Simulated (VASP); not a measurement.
# CsNa (Pm-3m) in VASP: single point with PBE

Aim: the single point of CsNa with PBE.

Program: VASP 6.6.1. These are calculated values, not measurements. Logs are shortened: lines on timing, memory, paths and dates and some standing lists are left out, and cuts for length are marked.

### 1 The cell of the first run

It takes space group Pm-3m (No. 221, cubic). Conventional cell: a = 4.494 Å, b = 4.494 Å, c = 4.494 Å, α = 90.00°, β = 90.00°, γ = 90.00°. Within 5.1 Å of Cs (site symmetry m-3m) lie 8 Na at 3.89 Å and 6 Cs at 4.49 Å. Na (site symmetry m-3m) has 8 Cs at 3.89 Å and 6 Na at 4.49 Å within 5.1 Å.

### 2 Single point, PBE

Input file INCAR:

```
PREC     = Accurate       # precision mode
ENCUT    = 520            # plane-wave cutoff, eV
EDIFF    = 1E-6           # SCF threshold, eV
ISMEAR   = 0              # smearing method
SIGMA    = 0.1            # smearing width, eV
LREAL    = F              # projectors in reciprocal space
LASPH    = T              # aspherical terms in the spheres
NELM     = 80             # most SCF steps
ALGO     = Normal         # electronic algorithm
ISIF     = 2              # what is computed and relaxed
LWAVE    = F              # write WAVECAR
LCHARG   = T              # write CHGCAR
GGA      = PE             # functional
LELF     = T              # ELF
LVHAR    = T            
NBANDS   = 15             # bands
```

Input file KPOINTS:

```
Automatic mesh
0
Gamma
  4 4 4
```

Input file POSCAR:

```
CsNa
1.0
    4.4944900000      0.0000000000      0.0000000000
    0.0000000000      4.4944900000      0.0000000000
    0.0000000000      0.0000000000      4.4944900000
Cs Na
1 1
Direct
    0.0000000000      0.0000000000      0.0000000000
    0.5000000000      0.5000000000      0.5000000000
```

Potentials or basis: VASP PAW PBE potentials, release 64 (Cs_sv, Na_pv).

Command:

```
cat potpaw_PBE.64/Cs_sv/POTCAR potpaw_PBE.64/Na_pv/POTCAR > POTCAR
mpirun -np 1 vasp_std > vasp.out
```

OUTCAR:

```text
PREC = Accurate
   ENCUT = 520
   EDIFF = 1E-6
   ISMEAR = 0
   LREAL = F
   LASPH = T
   NELM = 80
   ISIF = 2
   GGA = PE

 ion  position               nearest neighbor table
   1  0.000  0.000  0.000-
   2  0.500  0.500  0.500-

  LATTYP: Found a simple cubic cell.
 ALAT       =     4.4944900000

  Lattice vectors:

 A1 = (   4.4944900000,   0.0000000000,   0.0000000000)
 A2 = (   0.0000000000,   4.4944900000,   0.0000000000)
 A3 = (   0.0000000000,   0.0000000000,   4.4944900000)

Analysis of symmetry for initial positions (statically):
=====================================================================
 Subroutine PRICEL returns:
 Original cell was already a primitive cell.

 Routine SETGRP: Setting up the symmetry group for a
 simple cubic supercell.

 Subroutine GETGRP returns: Found 48 space group operations
 (whereof 48 operations were pure point group operations)
 out of a pool of 48 trial point group operations.

The static configuration has the point symmetry O_h .

Analysis of symmetry for dynamics (positions and initial velocities):
=====================================================================
 Subroutine PRICEL returns:
 Original cell was already a primitive cell.

 Routine SETGRP: Setting up the symmetry group for a
 simple cubic supercell.

 Subroutine GETGRP returns: Found 48 space group operations
 (whereof 48 operations were pure point group operations)
 out of a pool of 48 trial point group operations.

The dynamic configuration has the point symmetry O_h .

 Subroutine INISYM returns: Found 48 space group operations
 (whereof 48 operations are pure point group operations),
 and found     1 'primitive' translations

----------------------------------------------------------------------------------------

                                     Primitive cell

  volume of cell :      90.7907

  direct lattice vectors                    reciprocal lattice vectors
     4.494490000  0.000000000  0.000000000     0.222494655  0.000000000  0.000000000
     0.000000000  4.494490000  0.000000000     0.000000000  0.222494655  0.000000000
     0.000000000  0.000000000  4.494490000     0.000000000  0.000000000  0.222494655

  length of vectors
     4.494490000  4.494490000  4.494490000     0.222494655  0.222494655  0.222494655

  position of ions in fractional coordinates (direct lattice)
     0.000000000  0.000000000  0.000000000
     0.500000000  0.500000000  0.500000000

  ion indices of the primitive-cell ions
   primitive index   ion index
                 1           1
                 2           2

----------------------------------------------------------------------------------------

 KPOINTS: Automatic mesh

Automatic generation of k-mesh.
 Grid dimensions read from file:
 generate k-points for:    4    4    4

 Generating k-lattice:

  Cartesian coordinates                     Fractional coordinates (reciprocal lattice)
     0.055623664  0.000000000  0.000000000     0.250000000  0.000000000  0.000000000
     0.000000000  0.055623664  0.000000000     0.000000000  0.250000000  0.000000000
     0.000000000  0.000000000  0.055623664     0.000000000  0.000000000  0.250000000

  Length of vectors
     0.055623664  0.055623664  0.055623664

  Shift w.r.t. Gamma in fractional coordinates (k-lattice)
     0.000000000  0.000000000  0.000000000

 Subroutine IBZKPT returns following result:
 ===========================================

 Found     10 irreducible k-points:

 Following reciprocal coordinates:
            Coordinates               Weight
  0.000000  0.000000  0.000000      1.000000
  0.250000  0.000000  0.000000      6.000000
  0.500000  0.000000  0.000000      3.000000
  0.250000  0.250000  0.000000     12.000000
  0.500000  0.250000  0.000000     12.000000
  0.500000  0.500000  0.000000      3.000000
  0.250000  0.250000  0.250000      8.000000
  0.500000  0.250000  0.250000     12.000000
  0.500000  0.500000  0.250000      6.000000
  0.500000  0.500000  0.500000      1.000000
   k-points           NKPTS =     10   k-points in BZ     NKDIM =     10   number of bands    NBANDS=     15
   number of dos      NEDOS =    301   number of ions     NIONS =      2
   total plane-waves  NPLWV =  46656
   dimension x,y,z NGX =    36 NGY =   36 NGZ =   36
   dimension x,y,z NGXF=    72 NGYF=   72 NGZF=   72
   ions per type =               1   1
   NGX,Y,Z   is equivalent  to a cutoff of  13.32, 13.32, 13.32 a.u.
   NGXF,Y,Z  is equivalent  to a cutoff of  26.63, 26.63, 26.63 a.u.
 SYSTEM =  unknown system
   PREC   = accura    normal or accurate (medium, high low for compatibility)
   ISTART =      0    job   : 0-new  1-cont  2-samecut
   ICHARG =      2    charge: 1-file 2-atom 10-const
   ISPIN  =      1    spin polarized calculation?
   LNONCOLLINEAR =      F non collinear calculations
   LSORBIT =      F    spin-orbit coupling
   LASPH  =      T    aspherical Exc in radial PAW
   ENCUT  =  520.0 eV  38.22 Ry    6.18 a.u.   8.36  8.36  8.36*2*pi/ulx,y,z
   NELM   =     80;   NELMIN=  2; NELMDL= -5     # of ELM steps
   EDIFF  = 0.1E-05   stopping-criterion for ELM
   LREAL  =      F    real-space projection
   EDIFFG = 0.1E-04   stopping-criterion for IOM
   NSW    =      0    number of steps for IOM
   IBRION =     -1    ionic relax: 0-MD 1-quasi-New 2-CG
   NFREE  =      0    steps in history (QN), initial steepest desc. (CG)
   ISIF   =      2    stress and relaxation
   ISYM   =      2    0-nonsym 1-usesym 2-fastsym
   POTIM  = 0.5000    time-step for ionic-motion
   TEBEG  =    0.0;   TEEND  =   0.0 temperature during run
   PSTRESS=    0.0 pullay stress
   NELECT =      16.0000    total number of electrons
   NUPDOWN=      -1.0000    fix difference up-down
   EMIN   =  10.00;   EMAX   =-10.00  energy-range for DOS
   EFERMI =   0.00;   METHOD = LEGACY
   ISMEAR =     0;   SIGMA  =   0.10  broadening in eV -4-tet -1-fermi 0-gaus
   EFERMI_NEDOS =   21; number of points for ismear=-14 and -15
   IALGO  =     38    algorithm
   IMIX   =      4    mixing-type and parameters
     AMIX     =   0.40;   BMIX     =  1.00
     AMIX_MAG =   1.60;   BMIX_MAG =  1.00
  volume/ion in A,a.u.               =      45.40       306.34
  Fermi-wavevector in a.u.,A,eV,Ry     =   0.917842  1.734469 11.462000  0.842433
  Thomas-Fermi vector in A             =   2.042856
   LORBIT       =      0    0 simple, 1 ext, 2 COOP (PROOUT), +10 PAW based schemes
   GGA     = PE    functional components
   LHFCALC =     F    Hartree Fock is set to
   AEXX    =    0.0000 exact exchange contribution
   IVDW    =     0    specifies the selected vdW correction
   LEPSILON=     F    determine dielectric tensor
   LRPA    =     F    only Hartree local field effects (RPA)
 non-spin polarized calculation
 Gauss-broadening in eV      SIGMA  =   0.10
  energy-cutoff  :      520.00
  volume of cell :       90.79
 maximum number of plane-waves:      2469
 NGX is ok and might be reduce to    36
   NGX = 17   NGY = 17   NGZ = 17

 number of electron      15.9999984 magnetization

 Free energy of the ion-electron system (eV)
  ---------------------------------------------------
  ext. energy  EPLUGINS =         0.00000000
  ---------------------------------------------------
  free energy    TOTEN  =        -1.72625028 eV

  energy without entropy =       -1.72161887  energy(sigma->0) =       -1.72393458

 E-fermi :   1.7329     XC(G=0):  -7.2267

 val. band max:        1.5998193268   @ k =   0.5000   0.2500   0.2500
 cond. band min:       1.7395381927   @ k =   0.5000   0.0000   0.0000
 fundamental gap:      0.1397188658
 Fermi energy:         1.7329170039

 k-point     1 :       0.0000    0.0000    0.0000
  band No.  band energies     occupation
      1     -22.9591      2.00000
      2     -22.9591      2.00000
      3     -22.9591      2.00000
      4     -21.4239      2.00000
      5      -8.1012      2.00000
      6      -8.1012      2.00000
      7      -8.1012      2.00000
      8      -0.7157      2.00000
      9       3.0892      0.00000
     10       3.0892      0.00000
     11       6.9782      0.00000
     12       6.9782      0.00000
     13       6.9783      0.00000
     14       7.1256      0.00000
     15       7.1256      0.00000

 k-point     2 :       0.2500    0.0000    0.0000
  band No.  band energies     occupation
      1     -22.9610      2.00000
      2     -22.9590      2.00000
      3     -22.9590      2.00000
      4     -21.4090      2.00000
      5      -8.3576      2.00000
      6      -8.0782      2.00000
      7      -8.0782      2.00000
      8      -0.0442      2.00000
      9       3.0038      0.00000
     10       3.4215      0.00000
     11       5.4439      0.00000
     12       5.4439      0.00000
     13       6.5183      0.00000
     14       7.3105      0.00000
     15       7.9247      0.00000

 k-point     3 :       0.5000    0.0000    0.0000
  band No.  band energies     occupation
      1     -22.9629      2.00000
      2     -22.9588      2.00000
      3     -22.9588      2.00000
      4     -21.3940      2.00000
      5      -8.5905      2.00000
      6      -8.0550      2.00000
      7      -8.0550      2.00000
      8       1.2732      2.00000
      9       1.7395      0.92540
     10       3.9216      0.00000
     11       4.7979      0.00000
     12       4.7979      0.00000
     13       6.5640      0.00000
     14       7.5293      0.00000
     15       8.5169      0.00000
[... 91 lines left out ...]
 k-point     9 :       0.5000    0.5000    0.2500
  band No.  band energies     occupation
      1     -22.9614      2.00000
      2     -22.9614      2.00000
      3     -22.9599      2.00000
      4     -21.3552      2.00000
      5      -8.4654      2.00000
      6      -8.4654      2.00000
      7      -8.2276      2.00000
      8       1.5491      1.99068
      9       2.7846      0.00000
     10       2.7846      0.00000
     11       4.5185      0.00000
     12       5.9241      0.00000
     13       6.2922      0.00000
     14       6.2922      0.00000
     15       8.7937      0.00000

 k-point    10 :       0.5000    0.5000    0.5000
  band No.  band energies     occupation
      1     -22.9613      2.00000
      2     -22.9613      2.00000
      3     -22.9613      2.00000
      4     -21.3420      2.00000
      5      -8.4300      2.00000
      6      -8.4300      2.00000
      7      -8.4300      2.00000
      8       2.1868      0.00000
      9       2.1868      0.00000
     10       2.1868      0.00000
     11       4.4261      0.00000
     12       6.7788      0.00000
     13       6.7788      0.00000
     14       6.7788      0.00000
     15       8.8925      0.00000

------------------------ aborting loop because EDIFF is reached ----------------------------------------

  FORCE on cell =-STRESS in cart. coord.  units (eV):
  Direction    XX          YY          ZZ          XY          YZ          ZX
  --------------------------------------------------------------------------------------
  -------------------------------------------------------------------------------------
  Total        1.6868051      1.6868051      1.6868051      0.0000000      0.0000000     -0.0000000
  in kB       29.7669419     29.7669419     29.7669419      0.0000000      0.0000000     -0.0000000
  external PRESSURE =      29.7669419 kB  Pullay stress =       0.0000000 kB

 VOLUME and BASIS-vectors are now :
 -----------------------------------------------------------------------------
  energy-cutoff  :      520.00
  volume of cell :       90.79
      direct lattice vectors                 reciprocal lattice vectors
     4.494490000  0.000000000  0.000000000     0.222494655  0.000000000  0.000000000
     0.000000000  4.494490000  0.000000000     0.000000000  0.222494655  0.000000000
     0.000000000  0.000000000  4.494490000     0.000000000  0.000000000  0.222494655

 POSITION                                       TOTAL-FORCE (eV/Angst)
 -----------------------------------------------------------------------------------
      0.00000      0.00000      0.00000         0.000000      0.000000      0.000000
      2.24724      2.24724      2.24724         0.000000      0.000000      0.000000
 -----------------------------------------------------------------------------------
    total drift:                                0.000000      0.000000      0.000000

  FREE ENERGIE OF THE ION-ELECTRON SYSTEM (eV)
  ---------------------------------------------------
  free  energy   TOTEN  =        -1.7262502840 eV

  energy  without entropy=       -1.7216188679  energy(sigma->0) =       -1.72393458
```

Wall time 5.7 s (1 thread of Intel Xeon 6975P-C (Granite Rapids), shared host); peak memory 0.2 GiB.

What came out:

```
Free energy            : -1.7263 eV
Pressure               : 3.0 GPa
Band gap on the k mesh : zero (band 8 reaches 2.19 eV, above the bottom of band 9 at 1.74 eV)
```

Caveat: spin-orbit coupling is left out, which moves the levels of the heavy elements.
